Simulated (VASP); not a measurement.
# MnGePd: a series over U, part 2 of 4

What does DFT+U do to MnGePd? The start is a cell from a database of measured crystal structures.

VASP 6.6.1, plane waves and PAW; the level of theory is named at each step.

Still holding for the runs below: The magnetic state follows from one typed start and may not be the lowest. The k-mesh is coarse for a metal.

So far. Step 2 (Series over U, start order fm, U 0): Energy at zero smearing: -64.16417 eV.

## Step 3: Series over U, start order AFM, U 0

This step: PBEsol, spin-polarised from a ferrimagnetic start; plane waves and PAW (Pd, Ge_d, Mn_pv) (VASP 6.6.1).

The input, INCAR:

```
SYSTEM = MnGePd
PREC = Normal
ENCUT = 380
EDIFF = 1E-06
NELM = 150
ISMEAR = 1
SIGMA = 0.05
LREAL = .FALSE.
ALGO = Normal
GGA = PS
NBANDS = 67
ISPIN = 2
MAGMOM = 0 0 0 0 0 0 4 -4 4
LASPH = .TRUE.
LMAXMIX = 4
LORBIT = 11
LWAVE = .FALSE.
LCHARG = .FALSE.
KPAR = 2
AMIX = 0.2
BMIX = 1E-04
AMIX_MAG = 0.8
BMIX_MAG = 1E-04
NEDOS = 1200
```

The input, POSCAR:

```
MnGePd
1.0
    6.6390000000      0.0000000000      0.0000000000
   -3.3195000000      5.7495426557      0.0000000000
    0.0000000000      0.0000000000      3.5770000000
Pd Ge Mn
3 3 3
Direct
    0.0000000000      0.2589500000      0.0000000000
    0.7410500000      0.7410500000      0.0000000000
    0.2589500000      0.0000000000      0.0000000000
    0.0000000000      0.0000000000      0.5000000000
    0.6666666667      0.3333333333      0.0000000000
    0.3333333333      0.6666666667      0.0000000000
    0.0000000000      0.5914500000      0.5000000000
    0.4085500000      0.4085500000      0.5000000000
    0.5914500000      0.0000000000      0.5000000000
```

The input, KPOINTS:

```
Automatic mesh
0
Gamma
3 3 5
0 0 0
```

PAW data sets: Pd, Ge_d and Mn_pv (PBE family, release 64).

Run with:

```console
mpirun -np 2 vasp_std
```

The log of the run:

```text
[banner, memory and clock lines left out]
running    2 mpi-ranks, on    1 nodes
 distrk:  each k-point on    1 cores,    2 groups
 distr:  one band on    1 cores,    1 groups

 POSCAR found type information on POSCAR PdGeMn
 POSCAR found :  3 types and       9 ions
 [... a notice as in an earlier step ...]

 LDA part: xc-table for (Slater+PW92), standard interpolation
 POSCAR, INCAR and KPOINTS ok, starting setup
 FFT: planning ... GRIDC
 FFT: planning ... GRID_SOFT
 FFT: planning ... GRID
 WAVECAR not read
 entering main loop
       N       E                     dE             d eps       ncg     rms          rms(c)
DAV:   1     0.130296577649E+04    0.13030E+04   -0.44295E+04  4268   0.321E+03
DAV:   2     0.160122629556E+03   -0.11428E+04   -0.10936E+04  3216   0.886E+02
DAV:   3    -0.511589147969E+02   -0.21128E+03   -0.19762E+03  3280   0.232E+02
DAV:   4    -0.693402800465E+02   -0.18181E+02   -0.17670E+02  3885   0.739E+01
DAV:   5    -0.698767278847E+02   -0.53645E+00   -0.53474E+00  3664   0.140E+01    0.282E+01
DAV:   6    -0.660852969110E+02    0.37914E+01   -0.38628E+01  3931   0.357E+01    0.214E+01
DAV:   7    -0.640040832665E+02    0.20812E+01   -0.11968E+01  3826   0.300E+01    0.115E+01
DAV:   8    -0.639007058043E+02    0.10338E+00   -0.20872E+00  3604   0.913E+00    0.817E+00
DAV:   9    -0.637558941976E+02    0.14481E+00   -0.75598E-01  3659   0.660E+00    0.683E+00
DAV:  10    -0.636669525834E+02    0.88942E-01   -0.30714E-01  4027   0.433E+00    0.332E+00
DAV:  11    -0.636457529774E+02    0.21200E-01   -0.83286E-02  3722   0.208E+00    0.144E+00
DAV:  12    -0.636456044449E+02    0.14853E-03   -0.19629E-02  4006   0.120E+00    0.487E-01
DAV:  13    -0.636442171917E+02    0.13873E-02   -0.60569E-03  4090   0.540E-01    0.184E-01
DAV:  14    -0.636441397430E+02    0.77449E-04   -0.11642E-03  4123   0.224E-01    0.889E-02
DAV:  15    -0.636441233566E+02    0.16386E-04   -0.13934E-04  3548   0.762E-02    0.410E-02
DAV:  16    -0.636441244806E+02   -0.11240E-05   -0.27532E-05  3908   0.386E-02    0.172E-02
DAV:  17    -0.636441248297E+02   -0.34912E-06   -0.51002E-06  2881   0.144E-02
   1 F= -.63644125E+02 E0= -.63644005E+02  d E =-.360155E-03  mag=     2.6602
```

Run time: 33 s. Hardware: 2 MPI ranks of Intel Xeon 6975P-C (Granite Rapids), shared host; peak memory 0.44 GiB; 63 s of CPU time.

OUTCAR, selected parts (step 3):

```text
The static configuration has the point symmetry D_3h.

 Found     12 irreducible k-points:

   k-points           NKPTS =     12   k-points in BZ     NKDIM =     12   number of bands    NBANDS=     67

   NELECT =     111.0000    total number of electrons

 E-fermi :   8.7493

 spin component 1
 k-point     1 :       0.0000    0.0000    0.0000
  band No.  band energies     occupation
    ...
     52       7.0423      1.00000
     53       7.1275      1.00000
     54       7.1874      1.00000
     55       7.2360      1.00000
     56       7.3511      1.00000
     57       8.9511     -0.00000
     58       9.1009     -0.00000
     59       9.2346     -0.00000
     60       9.6357     -0.00000
     61       9.7969      0.00000
    ...

 k-point     2 :       0.3333    0.0000    0.0000
  band No.  band energies     occupation
    ...
     52       7.0200      1.00000
     53       7.1126      1.00000
     54       7.2609      1.00000
     55       7.6435      1.00000
     56       8.3171      1.00000
     57       8.9733     -0.00000
     58       9.0385     -0.00000
     59       9.4340     -0.00000
     60       9.5546     -0.00000
     61       9.8636      0.00000
    ...

 k-point     3 :      -0.3333    0.3333    0.0000
  band No.  band energies     occupation
    ...
     53       7.0650      1.00000
     54       7.3212      1.00000
     55       7.5100      1.00000
     56       8.3790      1.00000
     57       8.7357      0.72084
     58       9.2512     -0.00000
     59       9.3559     -0.00000
     60       9.6969     -0.00000
     61       9.8278      0.00000
     62      10.7232      0.00000
    ...

 k-point     4 :       0.3333    0.3333    0.0000
  band No.  band energies     occupation
    ...
     51       6.8117      1.00000
     52       6.9082      1.00000
     53       7.1322      1.00000
     54       7.3643      1.00000
     55       7.4512      1.00000
     56       8.8584     -0.00425
     57       8.9204     -0.00001
     58       9.3487     -0.00000
     59       9.5617     -0.00000
     60       9.5918     -0.00000
    ...

  Total       -4.5060627     -4.7638569     -3.6909583     -0.2232563      0.0000000      0.0000000
  in kB      -52.8753072    -55.9003315    -43.3106611     -2.6197479      0.0000000      0.0000000
  external PRESSURE =     -50.6954333 kB  Pullay stress =       0.0000000 kB

 POSITION                                       TOTAL-FORCE (eV/Angst)
 -----------------------------------------------------------------------------------
     -0.85958      1.48884      0.00000        -0.149808      0.132538      0.000000
      2.45992      4.26070      0.00000        -0.127872     -0.221481      0.000000
      1.71917      0.00000      0.00000         0.189686     -0.063469      0.000000
      0.00000      0.00000      1.78850        -0.087866     -0.152189      0.000000
      3.31950      1.91651      0.00000         0.321925     -0.026396      0.000000
     -0.00000      3.83303      0.00000        -0.183822      0.265597      0.000000
     -1.96332      3.40057      1.78850        -0.004308      0.066201      0.000000
      1.35618      2.34898      1.78850        -0.017419     -0.030171      0.000000
      3.92664      0.00000      1.78850         0.059486      0.029369      0.000000
 -----------------------------------------------------------------------------------
    total drift:                                0.000172      0.000298     -0.000067

  FREE ENERGIE OF THE ION-ELECTRON SYSTEM (eV)
  ---------------------------------------------------
  free  energy   TOTEN  =       -63.6441248297 eV

  energy  without entropy=      -63.6437646749  energy(sigma->0) =      -63.64400478

 total charge
# of ion       s       p       d       tot
------------------------------------------
    1        0.489   0.603   8.579   9.672
    2        0.486   0.609   8.578   9.672
    3        0.489   0.603   8.579   9.672
    4        1.103   1.271  10.118  12.492
    5        1.106   1.259  10.070  12.435
    6        1.106   1.259  10.070  12.435
    7        0.239   6.202   5.029  11.469
    8        0.244   6.205   4.998  11.447
    9        0.239   6.202   5.029  11.469
--------------------------------------------------
tot          5.501  24.213  71.049 100.763

 magnetization (x)
# of ion       s       p       d       tot
------------------------------------------
    1       -0.012  -0.012  -0.036  -0.060
    2       -0.011  -0.020  -0.006  -0.037
    3       -0.012  -0.012  -0.036  -0.060
    4       -0.007  -0.041   0.000  -0.048
    5       -0.009  -0.061   0.001  -0.069
    6       -0.009  -0.061   0.001  -0.069
    7        0.023   0.021   3.291   3.336
    8       -0.028  -0.034  -3.611  -3.673
    9        0.023   0.021   3.291   3.336
--------------------------------------------------
tot         -0.040  -0.198   2.895   2.657

[... 6 parts as in an earlier step ...]

[... 10 further parts left out ...]
```

Numbers from this step:

```yaml
free_energy_toten: -63.6441 eV
energy_at_zero_smearing: -63.6440 eV
fermi_energy: 8.749 eV
moment_of_the_cell_from_the_last_line_of_the_log: 2.660 μB
dos_at_the_fermi_level: 10.11 states/eV/cell
```

Spin moment in the PAW sphere by atom:

```tsv
atom	spin moment in the PAW sphere (μB)
Pd1	-0.06
Pd2	-0.04
Pd3	-0.06
Ge4	-0.05
Ge5	-0.07
Ge6	-0.07
Mn7	3.34
Mn8	-3.67
Mn9	3.34
```

The density of states has structure finer than the step of the table below, so its rows give means over 1 eV, whole bins alone (the curve runs from -12.0 to 7.86 eV). Peaks (eV: height): total up -3.8: 12.4, -3.4: 11.2, -2.2: 8.75, -1.9: 12.2; total down -4.2: 8.38, -3.8: 9.90, -3.5: 8.94, -2.4: 9.69; Pd s up -11.0: 0.257, -6.3: 0.366, -6.0: 0.316, -5.7: 0.335; Pd s down -10.7: 0.402, -6.3: 0.322, -6.0: 0.319, -5.7: 0.257; Pd p up -9.8: 0.286, -3.4: 0.291, -3.0: 0.295, 3.0: 0.267.

Means over bins of 0.101 eV. The density of states by energy, zero at the Fermi level; means over each step; 7 of 18 lines; values in states/eV/cell:

```tsv
energy (eV)	total up	total down	Pd s up	Pd s down	Pd p up	Pd p down	Pd d up
-11	0.518	0.531	0.0785	0.0793	0.0135	0.0143	0.0127
-10	1.35	1.40	0.0686	0.0683	0.0735	0.0757	0.111
-9	1.15	1.08	0.0351	0.0330	0.0459	0.0428	0.105
-8	0	0	0	0	0	0	0
-7	0.0474	0.0458	0.00939	0.00910	0.00130	0.00129	0.0138
-6	2.38	2.30	0.192	0.195	0.0768	0.0753	0.758
-5	3.68	3.75	0.0917	0.0913	0.0788	0.0810	2.04
-4	6.49	6.22	0.0879	0.0848	0.120	0.117	3.92
-3	5.96	5.66	0.0671	0.0660	0.178	0.148	2.98
-2	7.45	4.90	0.0406	0.0653	0.127	0.165	1.95
-1	2.68	2.23	0.0321	0.0320	0.114	0.123	0.641
0	2.64	3.55	0.0231	0.0320	0.0989	0.139	0.515
1	2.75	3.92	0.0422	0.0152	0.0945	0.0725	0.327
2	2.57	3.42	0.0460	0.0432	0.0830	0.0698	0.334
3	1.89	2.50	0.0596	0.0682	0.0949	0.100	0.254
4	0.740	0.759	0.0231	0.0279	0.0430	0.0421	0.0938
5	0.690	0.710	0.0361	0.0390	0.0517	0.0506	0.0626
6	0	0	0	0	0	0	0
```

Force by atom:

```tsv
atom	x (eV/Å)	y (eV/Å)	z (eV/Å)	size
Pd1	-0.150	0.133	0.000	0.200
Pd2	-0.128	-0.221	0.000	0.256
Pd3	0.190	-0.063	0.000	0.200
Ge4	-0.088	-0.152	0.000	0.176
Ge5	0.322	-0.026	0.000	0.323
Ge6	-0.184	0.266	0.000	0.323
Mn7	-0.004	0.066	0.000	0.066
Mn8	-0.017	-0.030	0.000	0.035
Mn9	0.059	0.029	0.000	0.066
```

The density of states holds every band computed, so its fall toward the upper end of the range is no gap.

Energy at zero smearing: -63.64400 eV.

## Step 4: Series over U, start order fm, U 4

This step: PBEsol, DFT+U (Mn d 4 eV), spin-polarised from a ferromagnetic start; plane waves and PAW (Pd, Ge_d, Mn_pv) (VASP 6.6.1).

Changes to INCAR since step 3:

```diff
@@ -12,3 +12,9 @@
 ISPIN = 2
-MAGMOM = 0 0 0 0 0 0 4 -4 4
+MAGMOM = 0 0 0 0 0 0 4 4 4
+LDAU = .TRUE.
+LDAUTYPE = 2
+LDAUL = -1 -1 2
+LDAUU = 0 0 4
+LDAUJ = 0 0 0
+LDAUPRINT = 1
 LASPH = .TRUE.
```

POSCAR is that of step 3.

KPOINTS is that of step 3.

Run with:

```console
mpirun -np 2 vasp_std
```

The log of the run:

```text
[... set-up lines as in an earlier step ...]
 entering main loop
       N       E                     dE             d eps       ncg     rms          rms(c)
DAV:   1     0.132114157839E+04    0.13211E+04   -0.44007E+04  3179   0.321E+03
DAV:   2     0.174102284361E+03   -0.11470E+04   -0.10973E+04  2412   0.871E+02
DAV:   3    -0.413838086946E+02   -0.21549E+03   -0.20426E+03  2464   0.234E+02
DAV:   4    -0.593349498917E+02   -0.17951E+02   -0.17559E+02  2911   0.733E+01
[...]
DAV:  15    -0.581178173738E+02   -0.44249E-05   -0.56303E-05  2674   0.382E-02    0.179E-02
DAV:  16    -0.581178141776E+02    0.31962E-05   -0.11084E-05  2814   0.258E-02    0.127E-02
DAV:  17    -0.581178140835E+02    0.94064E-07   -0.28502E-06  2006   0.151E-02
   1 F= -.58117814E+02 E0= -.58117640E+02  d E =-.523326E-03  mag=    12.4665
```

Wall time 27 s (2 MPI ranks); peak memory 0.41 GiB; 52 s of CPU time.

Parts of OUTCAR (step 4):

```text
  Total        3.6435531      3.6435531      3.9837275      0.0000000      0.0000000      0.0000000
  in kB       42.7543963     42.7543963     46.7460904      0.0000000      0.0000000      0.0000000
  external PRESSURE =      44.0849610 kB  Pullay stress =       0.0000000 kB

 POSITION                                       TOTAL-FORCE (eV/Angst)
 -----------------------------------------------------------------------------------
     -0.85958      1.48884      0.00000         0.001535     -0.002659      0.000000
      2.45992      4.26070      0.00000         0.001535      0.002659      0.000000
      1.71917      0.00000      0.00000        -0.003071      0.000000      0.000000
      0.00000      0.00000      1.78850        -0.000000     -0.000000      0.000000
      3.31950      1.91651      0.00000        -0.000000      0.000000      0.000000
     -0.00000      3.83303      0.00000        -0.000000     -0.000000      0.000000
     -1.96332      3.40057      1.78850         0.040764     -0.070606     -0.000000
      1.35618      2.34898      1.78850         0.040764      0.070606      0.000000
      3.92664      0.00000      1.78850        -0.081529     -0.000000     -0.000000
 -----------------------------------------------------------------------------------
    total drift:                                0.000209      0.000361     -0.000067

  FREE ENERGIE OF THE ION-ELECTRON SYSTEM (eV)
  ---------------------------------------------------
  free  energy   TOTEN  =       -58.1178140835 eV

  energy  without entropy=      -58.1172907578  energy(sigma->0) =      -58.11763964

 magnetization (x)
# of ion       s       p       d       tot
------------------------------------------
    1       -0.023  -0.040   0.020  -0.043
    2       -0.023  -0.040   0.020  -0.043
    3       -0.023  -0.040   0.020  -0.043
    4       -0.015  -0.066   0.001  -0.080
    5       -0.008  -0.148   0.006  -0.150
    6       -0.008  -0.148   0.006  -0.150
    7        0.032   0.029   4.179   4.241
    8        0.032   0.029   4.179   4.241
    9        0.032   0.029   4.179   4.241
--------------------------------------------------
tot         -0.002  -0.393  12.610  12.215

[... 2 parts as in an earlier step ...]

[... 1 further part left out ...]
[key lines of the parts left out:]
E-fermi :   9.1618
```

A U on the itinerant d states of such a compound is hard to justify; it moves the bands at the Fermi level and favours large moments.

Spin moment in the PAW sphere by atom:

```tsv
atom	spin moment in the PAW sphere (μB)
Pd1	-0.04
Pd2	-0.04
Pd3	-0.04
Ge4	-0.08
Ge5	-0.15
Ge6	-0.15
Mn7	4.24
Mn8	4.24
Mn9	4.24
```

Energy at zero smearing: -58.11764 eV.

## Step 5: Series over U, start order AFM, U 4

This step: PBEsol, DFT+U (Mn d 4 eV), spin-polarised from a ferrimagnetic start; plane waves and PAW (Pd, Ge_d, Mn_pv) (VASP 6.6.1).

Changes to INCAR since step 4:

```diff
@@ -12,3 +12,3 @@
 ISPIN = 2
-MAGMOM = 0 0 0 0 0 0 4 4 4
+MAGMOM = 0 0 0 0 0 0 4 -4 4
 LDAU = .TRUE.
```

POSCAR is that of step 4.

KPOINTS is that of step 4.

Run with:

```console
mpirun -np 2 vasp_std
```

The log of the run:

```text
[... set-up lines as in an earlier step ...]
 entering main loop
       N       E                     dE             d eps       ncg     rms          rms(c)
DAV:   1     0.131513280102E+04    0.13151E+04   -0.44333E+04  4251   0.321E+03
DAV:   2     0.169775935741E+03   -0.11454E+04   -0.10950E+04  3216   0.882E+02
DAV:   3    -0.406160875534E+02   -0.21039E+03   -0.19817E+03  3241   0.232E+02
DAV:   4    -0.588684470614E+02   -0.18252E+02   -0.17750E+02  3933   0.740E+01
[...]
DAV:  15    -0.577868911439E+02   -0.39062E-06   -0.70591E-05  3775   0.556E-02    0.310E-02
DAV:  16    -0.577868888026E+02    0.23413E-05   -0.22092E-05  4132   0.328E-02    0.151E-02
DAV:  17    -0.577868886229E+02    0.17973E-06   -0.40138E-06  3017   0.134E-02
   1 F= -.57786889E+02 E0= -.57786349E+02  d E =-.161824E-02  mag=     3.7370
```

Elapsed: 30 s, on 2 MPI ranks; peak memory 0.45 GiB; 58 s of CPU time.

Parts of OUTCAR (step 5):

```text
  Total        3.7755677      3.7119873      5.2760770     -0.0550622      0.0000000      0.0000000
  in kB       44.3034891     43.5574208     61.9108546     -0.6461141      0.0000000      0.0000000
  external PRESSURE =      49.9239215 kB  Pullay stress =       0.0000000 kB

 POSITION                                       TOTAL-FORCE (eV/Angst)
 -----------------------------------------------------------------------------------
     -0.85958      1.48884      0.00000         0.012464     -0.150276      0.000000
      2.45992      4.26070      0.00000         0.134223      0.232481      0.000000
      1.71917      0.00000      0.00000        -0.136375     -0.064344      0.000000
      0.00000      0.00000      1.78850        -0.033688     -0.058350      0.000000
      3.31950      1.91651      0.00000         0.172618     -0.013021      0.000000
     -0.00000      3.83303      0.00000        -0.097585      0.142981      0.000000
     -1.96332      3.40057      1.78850         0.046699     -0.058974      0.000000
      1.35618      2.34898      1.78850        -0.023933     -0.041453      0.000000
      3.92664      0.00000      1.78850        -0.074422      0.010956      0.000000
 -----------------------------------------------------------------------------------
    total drift:                                0.000032      0.000055     -0.000067

  FREE ENERGIE OF THE ION-ELECTRON SYSTEM (eV)
  ---------------------------------------------------
  free  energy   TOTEN  =       -57.7868886229 eV

  energy  without entropy=      -57.7852703842  energy(sigma->0) =      -57.78634921

 magnetization (x)
# of ion       s       p       d       tot
------------------------------------------
    1       -0.014  -0.023  -0.029  -0.066
    2       -0.008  -0.030   0.015  -0.023
    3       -0.014  -0.023  -0.029  -0.066
    4       -0.006  -0.044  -0.002  -0.053
    5       -0.006  -0.069   0.001  -0.075
    6       -0.006  -0.069   0.001  -0.075
    7        0.031   0.032   4.157   4.220
    8       -0.035  -0.040  -4.265  -4.340
    9        0.031   0.032   4.157   4.220
--------------------------------------------------
tot         -0.026  -0.235   4.005   3.743

[... 2 parts as in an earlier step ...]

[... 1 further part left out ...]
[key lines of the parts left out:]
E-fermi :   9.1910
```

The density of states holds every band computed, so its fall toward the upper end of the range is no gap.

Energy at zero smearing: -57.78635 eV.

(Continued in part 3 of 4.)

[Lines on the potential files, build, host, timing and source positions are cut from VASP's logs without a mark.]

[Logs are printed without paths, hosts, clocks, repeated set-up lines and the standing remarks that a program may print on its own settings, such as how far it seeks lower states.]

[Hosts, paths, dates, database ids (printed as entryN), source tags and the programs' standing remarks are cut or masked in the printed files.]

[In band tables of VASP the shares of atoms and orbitals are scaled to a sum of 1 inside the atoms' spheres.]

[Runs that stopped without an error message from VASP are left out.]
